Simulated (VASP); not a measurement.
Given:

```
Bi
1.0
    3.76855    -2.16413    -0.06454
    3.76855     2.16413    -0.06454
    2.58670     0.00000     3.49266
Bi
2
Direct
  0.24409   0.24409   0.24409
  0.75591   0.75591   0.75591
```

Calculation: LDA (Ceperley-Alder, Perdew-Zunger), VASP's LDA PAW potentials (set 64) (plane waves; VASP 6.6.1). Run with 500 eV cut-off, 10×10×10 Γ-centred mesh, first-order Methfessel-Paxton smearing of 0.10 eV, potentials Bi_d.

Energy and stress use the plane-wave basis of the starting cell.

Q: The ions, cell shape and volume at an external pressure of 20.0 GPa are relaxed. Predict the relaxed structure.

A: 
```
Bi
1.0
    3.59185    -2.12310    -0.09829
    3.59185     2.12310    -0.09829
    2.43239     0.00000     3.39147
Bi
2
Direct
  0.25012   0.25012   0.25012
  0.74988   0.74988   0.74988
```
Space group R-3m (166), at a tolerance of 0.03 Å.

Q: How do energy and volume change from the first to the last step?

A: The energy (σ→0) changes by +221.4 meV/atom and the volume by -8.6 %, in 13 ionic steps.

The run starts from bismuth in the A7 structure and relaxes it under an external pressure of 20 GPa, without spin–orbit coupling. The internal coordinate goes to 0.250 within the run's accuracy, so the alternation of short and long layer spacings that marks A7 is gone. Real bismuth is bcc at this pressure, a phase that this relaxation doesn't reach. Symmetry was kept, so distortions that lower it aren't found.
